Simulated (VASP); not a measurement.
OSZICAR of a VASP run on Ru (relaxed from the fcc structure, space group Fm-3m):

### OSZICAR
```
       N       E                     dE             d eps       ncg     rms          rms(c)
DAV:   1     0.675263634209E+02    0.67526E+02   -0.77507E+03  4336   0.114E+03
DAV:   2    -0.294211794913E+02   -0.96948E+02   -0.93422E+02  4416   0.325E+02
DAV:   3    -0.306069425768E+02   -0.11858E+01   -0.11692E+01  5057   0.396E+01
DAV:   4    -0.306110819047E+02   -0.41393E-02   -0.41404E-02  4650   0.253E+00
DAV:   5    -0.306111029028E+02   -0.20998E-04   -0.21008E-04  4932   0.178E-01    0.160E+01
DAV:   6    -0.248049283463E+02    0.58062E+01   -0.67829E+00  4545   0.347E+01    0.119E+00
DAV:   7    -0.253069710350E+02   -0.50204E+00   -0.48901E-01  4374   0.823E+00    0.209E+00
DAV:   8    -0.253030608813E+02    0.39102E-02   -0.56186E-02  4689   0.321E+00    0.645E-01
DAV:   9    -0.253054924437E+02   -0.24316E-02   -0.40181E-02  4599   0.245E+00    0.468E-01
DAV:  10    -0.253060200236E+02   -0.52758E-03   -0.50978E-03  4593   0.745E-01    0.330E-01
DAV:  11    -0.253060087685E+02    0.11255E-04   -0.38263E-03  4485   0.796E-01    0.289E-02
DAV:  12    -0.253059105141E+02    0.98254E-04   -0.83474E-04  4635   0.230E-01    0.449E-02
DAV:  13    -0.253060436757E+02   -0.13316E-03   -0.58449E-05  4530   0.904E-02    0.190E-02
DAV:  14    -0.253062509846E+02   -0.20731E-03   -0.60343E-05  4629   0.692E-02    0.245E-03
DAV:  15    -0.253062493846E+02    0.16000E-05   -0.30527E-06  4863   0.150E-02    0.110E-03
DAV:  16    -0.253062522011E+02   -0.28165E-05   -0.30015E-07  4635   0.460E-03    0.606E-04
DAV:  17    -0.253062493135E+02    0.28876E-05   -0.20548E-07  4651   0.367E-03    0.155E-04
DAV:  18    -0.253062505151E+02   -0.12016E-05   -0.44596E-09  2232   0.764E-04    0.881E-05
DAV:  19    -0.253062500390E+02    0.47604E-06    0.19267E-10  2208   0.278E-04    0.430E-05
DAV:  20    -0.253062503026E+02   -0.26356E-06   -0.15771E-10  2202   0.137E-04    0.139E-05
DAV:  21    -0.253062502933E+02    0.93430E-08   -0.54251E-12  2199   0.287E-05
   1 F= -.25306250E+02 E0= -.25306250E+02  d E =0.000000E+00
       N       E                     dE             ncg
```

**Question.** Which electronic solver shows in the log?

**Answer.** It is blocked Davidson (ALGO = Normal, or the opening steps of other solvers). The INCAR had ALGO = Normal.

**Question.** Can the final energy be trusted as converged?

**Answer.** Self-consistency was reached. It stopped with EDIFF = 1E-7, NELM = 100 (r2SCAN meta-GGA, plane waves, VASP's PBE PAW potentials (set 64)).

The structure was generated: Ru was put into the fcc type (Fm-3m), which need not be its known phase. It was relaxed first.
